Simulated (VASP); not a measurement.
Level of theory: PBEsol GGA, VASP's PBE PAW potentials (set 64) (plane waves; VASP).

VASP ran on this input.

KPOINTS:
```
Automatic mesh
0
Gamma
6 6 6
0 0 0
```

### POSCAR
```
CsAu
1
    4.1830600000     0.0000000000     0.0000000000
    0.0000000000     4.1830600000     0.0000000000
    0.0000000000     0.0000000000     4.1830600000
Cs Au
1 1
Direct
  0.0000000000   0.0000000000   0.0000000000
  0.5000000000   0.5000000000   0.5000000000
```

**INCAR**
```
ALGO  =  Normal
EDIFF  =  1E-6
ENCUT  =  300
GGA  =  PS
ISIF  =  2
ISMEAR  =  -1
LASPH  =  .TRUE.
LCHARG  =  .FALSE.
LMAXMIX  =  6
LREAL  =  .FALSE.
LWAVE  =  .FALSE.
NELM  =  100
PREC  =  Accurate
SIGMA  =  0.05
SYSTEM  =  CsAu
```

POTCAR, in this order: Cs_sv Au (PBE.64 set). Program: vasp_std.

Unless said otherwise, spin-orbit coupling is left out, though it shifts the bands of the heavy elements here.

Task: Estimate the energy per atom (σ→0), band gap (on the k-mesh).

Result: 
```
Quantity                           Value
------------------------  --------------
energy per atom (σ→0)     -2.609 eV/atom
band gap (on the k-mesh)         0.79 eV
```

File OSZICAR:
```
...
DAV:   6    -0.524360872025E+01    0.10192E+00   -0.29396E-01   590   0.412E+00    0.871E-01
DAV:   7    -0.522228245331E+01    0.21326E-01   -0.23902E-02   608   0.103E+00    0.460E-01
DAV:   8    -0.521803121447E+01    0.42512E-02   -0.15588E-02   626   0.874E-01    0.166E-01
DAV:   9    -0.521819598660E+01   -0.16477E-03   -0.10546E-03   620   0.228E-01    0.213E-02
DAV:  10    -0.521819825391E+01   -0.22673E-05   -0.32432E-05   644   0.423E-02    0.103E-02
DAV:  11    -0.521820210837E+01   -0.38545E-05   -0.89392E-06   608   0.197E-02    0.223E-03
DAV:  12    -0.521820219564E+01   -0.87271E-07   -0.12641E-06   454   0.715E-03
   1 F= -.52182022E+01 E0= -.52181995E+01  d E =-.529850E-05
```

The structure comes from a computed database's CsAu entry (Pm-3m); how it stands against other phases isn't given here. The cell was not relaxed at this level.
